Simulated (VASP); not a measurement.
A convergence study with VASP on Zr (hcp): a few settings are varied, all else stays as given below, so the limit is that of these other settings. The cell's lengths are 1 % over those of the tabulated start and one atom is moved, so it is off equilibrium.

```yaml
crystal:
  lattice:
    - [1.63115, -2.82524, 0.00000]
    - [1.63115, 2.82524, 0.00000]
    - [0.00000, 0.00000, 5.20150]
  atoms:
    - { symbol: Zr, position: [0.33333, 0.66667, 0.25000] }
    - { symbol: Zr, position: [0.68524, 0.35191, 0.75000] }
```

Calculation: PBE GGA, VASP's PBE PAW potentials (set 64) (plane waves; VASP). The last row used: 550 eV cut-off, 10×10×6 Γ-centred mesh, first-order Methfessel-Paxton smearing of 0.10 eV, potentials Zr_sv.

```csv
setting,E (eV/atom),pressure (GPa),largest force (eV/Å),electronic steps
"ALGO = Normal, EDIFF = 1E-2",-8.5156,-4.27,0.069,8
"ALGO = Normal, EDIFF = 1E-3",-8.5158,-2.21,0.069,9
"ALGO = Normal, EDIFF = 1E-4",-8.5158,-2.46,0.069,10
"ALGO = Normal, EDIFF = 1E-5",-8.5158,-2.33,0.068,11
"ALGO = Normal, EDIFF = 1E-6",-8.5158,-2.38,0.069,12
"ALGO = Normal, EDIFF = 1E-7",-8.5158,-2.38,0.069,12
"ALGO = Normal, EDIFF = 1E-8",-8.5158,-2.38,0.069,16
"ALGO = Normal, EDIFF = 1E-9",-8.5158,-2.38,0.069,18
"ALGO = Fast, EDIFF = 1E-2",-8.5158,0.71,0.070,9
"ALGO = Fast, EDIFF = 1E-3",-8.5156,-2.59,0.069,10
"ALGO = Fast, EDIFF = 1E-4",-8.5157,-2.50,0.069,12
"ALGO = Fast, EDIFF = 1E-5",-8.5158,-2.37,0.069,15
"ALGO = Fast, EDIFF = 1E-6",-8.5158,-2.38,0.069,19
"ALGO = Fast, EDIFF = 1E-7",-8.5158,-2.38,0.069,24
"ALGO = Fast, EDIFF = 1E-8",-8.5067,-2.26,0.065,29
"ALGO = All, EDIFF = 1E-2",-8.5144,-2.76,0.066,10
"ALGO = All, EDIFF = 1E-3",-8.5156,-2.43,0.069,12
"ALGO = All, EDIFF = 1E-4",-8.5157,-2.39,0.069,14
"ALGO = All, EDIFF = 1E-5",-8.5158,-2.38,0.068,17
"ALGO = All, EDIFF = 1E-6",-8.5158,-2.38,0.069,20
"ALGO = All, EDIFF = 1E-7",-8.5158,-2.38,0.069,23
"ALGO = All, EDIFF = 1E-8",-8.5158,-2.38,0.069,24
"ALGO = All, EDIFF = 1E-9",-8.5158,-2.38,0.069,30
```

The run with ALGO = Fast and EDIFF = 1E-8 stopped at a wrong electronic solution: its energy of -8.5067 eV/atom lies above that of all other rows, and its pressure and force are off too. It isn't the converged limit, which the other tight runs put at -8.5158 eV/atom.

Left out are rungs that failed or repeat a setting and relaxations that didn't move; long series are thinned to 24 rows.

The compound is Zr in the hcp structure. The cell was not relaxed at this level, it is distorted from the ideal structure.
